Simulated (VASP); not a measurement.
Computed with revPBE GGA, VASP's PBE PAW potentials (set 64) (plane waves; VASP).

VASP input:

File KPOINTS:
```
Automatic mesh
0
Gamma
11 11 9
0 0 0
```

**INCAR**
```
ALGO=Normal
EDIFF=1E-6
EDIFFG=-0.01
ENCUT=400
GGA=RE
IBRION=2
ISIF=3
ISMEAR=0
LASPH=T
LCHARG=F
LREAL=F
LWAVE=F
NELM=100
NSW=50
PREC=Accurate
SIGMA=0.01
SYSTEM=Li3N
```

**POSCAR**
```
Li3N
1.0
  3.6097300000   0.0000000000   0.0000000000
 -1.8048650000   3.1261180000   0.0000000000
  0.0000000000   0.0000000000   3.8546400000
Li N
3 1
Cartesian
  0.0000000000   0.0000000000   1.9273200000
 -0.0000018049   2.0840797087   0.0000000000
  1.8048668049   1.0420382913   0.0000000000
  0.0000000000   0.0000000000   0.0000000000
```

POTCAR, in this order: Li_sv N (PBE.64 set). Program: vasp_std.

Q: What will the output report for the number of irreducible k-points (NKPTS), largest plane-wave count, number of space-group operations, FFT grid (NGX, NGY, NGZ)?

A: 
| Quantity | Result |
|---|---|
| number of irreducible k-points (NKPTS) | 80 |
| largest plane-wave count | 802 |
| number of space-group operations | 24 |
| FFT grid (NGX, NGY, NGZ) | 24 × 24 × 28 |

The structure comes from a computed database's Li3N entry; how it stands against other phases isn't given here. This run relaxes it. Symmetry was kept, so distortions that lower it aren't found. The run is one of a series of settings (EDIFFG = -0.01, IBRION = 2, ISIF = 3, NSW = 50 against the base run), some of them coarse on purpose.
